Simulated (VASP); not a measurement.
These are PBE GGA, VASP's PBE PAW potentials (set 64) (plane waves; VASP 6.6.1) values and carry that method's errors.

VASP input:

POSCAR:
```
Cu16Cl
1
    5.1357214723     0.0000000000     0.0000000000
    2.5678602332     4.4476652414     0.0000000000
    0.0000000000     0.0000000000    20.3733409520
Cu Cl
16 1
Direct
  0.0000000000   0.0000000000   0.3480578974
  0.5001637184   0.9996725631   0.3472606824
  0.9996725631   0.5001637184   0.3472606824
  0.5001637184   0.5001637184   0.3472606824
  0.1667373315   0.1667373315   0.4497068646
  0.6665263369   0.1667373315   0.4497068646
  0.1667373315   0.6665263369   0.4497068646
  0.6666670000   0.6666670000   0.4498340666
  0.8340050054   0.3319889893   0.5518595157
  0.3333330000   0.3333330000   0.5514828677
  0.8340050054   0.8340050054   0.5518595157
  0.3319889893   0.8340050054   0.5518595157
  0.0000000000   0.0000000000   0.6550946090
  0.4998136026   0.0003727948   0.6525263189
  0.0003727948   0.4998136026   0.6525263189
  0.4998136026   0.4998136026   0.6525263189
  0.0000000000   0.0000000000   0.7613774146
```

**INCAR**
```
SYSTEM=Cu16Cl
PREC=Normal; ENCUT=400; LREAL=.FALSE.
LASPH=.TRUE.
EDIFF=1E-6; NELM=100; NELMIN=4
ALGO=Normal; LMAXMIX=4
ISMEAR=1; SIGMA=0.1
GGA=PE
LWAVE=.FALSE.; LCHARG=.FALSE.; LORBIT=11
LVHAR=.TRUE.
DIPOL=0.5 0.5 0.5
LDIPOL=.TRUE.; IDIPOL=3
```

**KPOINTS**
```
Automatic mesh
0
Gamma
6 6 1
0 0 0
```

POTCAR, in this order: Cu Cl (PBE.64 set). Program: vasp_std. Read from the step before: WAVECAR.

Output

### OSZICAR
```
       N       E                     dE             d eps       ncg     rms          rms(c)
DAV:   1    -0.591120427592E+02   -0.59112E+02   -0.40767E-04  2898   0.237E-01    0.214E-02
DAV:   2    -0.591125197582E+02   -0.47700E-03   -0.63329E-03  2391   0.151E+00    0.101E-01
DAV:   3    -0.591119900042E+02    0.52975E-03   -0.34232E-03  1767   0.123E+00    0.769E-03
DAV:   4    -0.591119919772E+02   -0.19731E-05   -0.32593E-05  2372   0.762E-02    0.663E-03
DAV:   5    -0.591119924900E+02   -0.51275E-06   -0.11148E-05  2002   0.503E-02    0.577E-03
DAV:   6    -0.591119925345E+02   -0.44500E-07   -0.26443E-06  1036   0.292E-02
   1 F= -.59111993E+02 E0= -.59106247E+02  d E =-.172361E-01
```

### OUTCAR
```
------------------------ aborting loop because EDIFF is reached ----------------------------------------
  FORCE on cell =-STRESS in cart. coord.  units (eV):
  Direction    XX          YY          ZZ          XY          YZ          ZX
  --------------------------------------------------------------------------------------
  Total       -3.6359929     -3.6359929     -0.8568610      0.0000004     -0.0000000      0.0000000
  in kB      -12.5180823    -12.5180822     -2.9500215      0.0000014     -0.0000000      0.0000000
  external PRESSURE =      -9.3287287 kB  Pullay stress =       0.0000000 kB
  volume of cell :      465.37
      direct lattice vectors                 reciprocal lattice vectors
     5.135721472  0.000000000  0.000000000     0.194714609 -0.112418511  0.000000000
     2.567860233  4.447665241  0.000000000     0.000000000  0.224837065  0.000000000
     0.000000000  0.000000000 20.373340952     0.000000000  0.000000000  0.049083751
 POSITION                                       TOTAL-FORCE (eV/Angst)
 -----------------------------------------------------------------------------------
      0.00000      0.00000      7.09110        -0.000000     -0.000000     -0.004138
      5.13572      4.44621      7.07486        -0.000000      0.005038      0.016129
      6.41839      2.22456      7.07486         0.004363     -0.002519      0.016129
      3.85305      2.22456      7.07486        -0.004363     -0.002519      0.016129
      1.28447      0.74159      9.16203         0.011674      0.006740     -0.017425
      3.85125      0.74159      9.16203        -0.011674      0.006740     -0.017425
      2.56786      2.96449      9.16203         0.000000     -0.013480     -0.017425
      5.13572      2.96511      9.16462        -0.000000     -0.000000     -0.045178
      5.13572      1.47658     11.24322         0.000000     -0.008498      0.001198
      2.56786      1.48255     11.23555        -0.000000     -0.000000      0.032607
      6.42483      3.70938     11.24322         0.007360      0.004249      0.001198
      3.84661      3.70938     11.24322        -0.007360      0.004249      0.001198
      0.00000      0.00000     13.34647        -0.000000     -0.000000     -0.025405
      2.56786      0.00166     13.29414         0.000000     -0.013303      0.003413
      1.28537      2.22300     13.29414        -0.011521      0.006651      0.003413
      3.85035      2.22300     13.29414         0.011521      0.006651      0.003413
      0.00000      0.00000     15.51180        -0.000000     -0.000000      0.032170
 -----------------------------------------------------------------------------------
    total drift:                                0.000017      0.000010     -0.011962
  FREE ENERGIE OF THE ION-ELECTRON SYSTEM (eV)
  ---------------------------------------------------
  free  energy   TOTEN  =       -59.1119925345 eV

  energy  without entropy=      -59.0947564001  energy(sigma->0) =      -59.10624716

 total charge

# of ion       s       p       d       tot
------------------------------------------
    1        0.446   0.289   9.186   9.921
    2        0.449   0.285   9.184   9.918
    3        0.449   0.285   9.184   9.918
    4        0.449   0.285   9.184   9.918
    5        0.442   0.374   9.176   9.992
    6        0.442   0.374   9.176   9.992
    7        0.442   0.374   9.176   9.992
    8        0.440   0.372   9.176   9.988
    9        0.438   0.381   9.175   9.994
   10        0.441   0.378   9.178   9.997
   11        0.438   0.381   9.175   9.994
   12        0.438   0.381   9.175   9.994
   13        0.437   0.398   9.167  10.001
   14        0.436   0.275   9.211   9.921
   15        0.436   0.275   9.211   9.921
   16        0.436   0.275   9.211   9.921
   17        1.607   3.447   0.000   5.054
--------------------------------------------------
tot          8.669   8.826 146.941 164.436
```
(Selected blocks of OUTCAR.)

This is a single-point run: the electronic loop converged, but the geometry is not fully relaxed (largest force 0.045 eV/Å).

The cell is a thin slab with vacuum, built from Cu (fcc): (111) face, Cl adsorbed on top of a Cu atom, where symmetry holds it, not in the hollow site that it prefers.
